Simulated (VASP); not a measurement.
A run of VASP 6.6.1 is set up as follows.

The input POSCAR:

```
NaB
1.0
    4.4483270000      0.1954517400      0.0086123600
    0.1945999000      4.4414519300     -0.0323514600
    2.1118870300      0.0571252200      4.9155578700
Na B
4 4
Direct
    0.2101300000      0.8474180000      0.1051890000
    0.3074880000      0.3610670000      0.4016080000
    0.8168120000      0.1421980000      0.9058400000
    0.7203850000      0.6684300000      0.5897400000
    0.1986200000      0.8419410000      0.6089430000
    0.2940730000      0.3559730000      0.8985570000
    0.7856250000      0.1290380000      0.4092000000
    0.7165750000      0.6456270000      0.1156400000
```

The input INCAR.step1:

```
PREC = Accurate ; ENCUT = 520
ISMEAR = -1 ; SIGMA = 0.1
LREAL = False ; LASPH = True
NELM = 100 ; NBANDS = 30
GGA = PE ; ALGO = Normal
EDIFF = 1E-4 ; LWAVE = True
LCHARG = False
```

INCAR.step2

```
PREC = Accurate ; ENCUT = 520
EDIFF = 1E-7 ; ISMEAR = -1
SIGMA = 0.1 ; LREAL = False
LASPH = True ; NELM = 100
ALGO = Normal ; ISIF = 2
LWAVE = False ; LCHARG = False
METAGGA = R2SCAN ; LMIXTAU = True
NBANDS = 30 ; ISTART = 1
```

File KPOINTS:

```
Automatic mesh
0
Gamma
  5 4 4
  0.5 0 0
```

Potentials or basis: VASP PAW PBE potentials, release 64 (Na_pv, B).

Launch:

```console
$ cat potpaw_PBE.64/Na_pv/POTCAR potpaw_PBE.64/B/POTCAR > POTCAR
$ cp INCAR.step1 INCAR
$ mpirun -np 1 vasp_std > vasp.out
$ cp INCAR.step2 INCAR
$ mpirun -np 1 vasp_std > vasp.out
```

(1) Predict the largest force.

(2) What does it give for the band gap on the k mesh?

Results:

(1) 1.629 eV/Å.

(2) none (metal or under the smearing width).

Caveat: the potentials were made for another functional, which shifts forces and pressure.

Run time: the r2SCAN single point behind this (8 atoms in its input) took 3.1 min of wall time on one MPI rank of Intel Xeon 6975P-C (Granite Rapids). The host was shared with other jobs.
